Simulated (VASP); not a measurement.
Given:

```yaml
crystal:
  lattice:
    - [3.56432, 0.00000, 0.00000]
    - [-1.78216, 3.08679, 0.00000]
    - [0.00000, 0.00000, 5.48957]
  atoms:
    - { symbol: Tm, position: [0.33218, 0.66447, 0.24628] }
    - { symbol: Tm, position: [0.66782, 0.33553, 0.75372] }
```

Level of theory: PBE GGA, VASP's PBE PAW potentials (set 64) (plane waves; VASP 6.6.1). Numerical set-up: 300 eV cut-off, 6×6×3 Γ-centred mesh, Fermi-Dirac smearing of 0.10 eV, potentials Tm.

At this cut-off the stress carries a Pulay error, which pulls relaxed volumes low. The run has a spin-polarised start.

### Question
Give the force on each atom (eV/Å).

### Answer

```tsv
atom	Fx	Fy	Fz
Tm1	0.000	0.014	0.175
Tm2	0.000	-0.014	-0.175
```

### Question
Give the stress tensor in GPa (positive for a compressed cell).

### Answer

```
-0.03   0.00   0.02
 0.00  -0.19   0.01
 0.02   0.01   2.08
```
The pressure is its mean diagonal, 0.62 GPa.

The structure comes from a computed database's Tm entry; how it stands against other phases isn't given here. The cell was not relaxed at this level. The k-mesh is coarse (spacing up to 0.38 per Å, 2π included), so the numbers may not be converged in it.
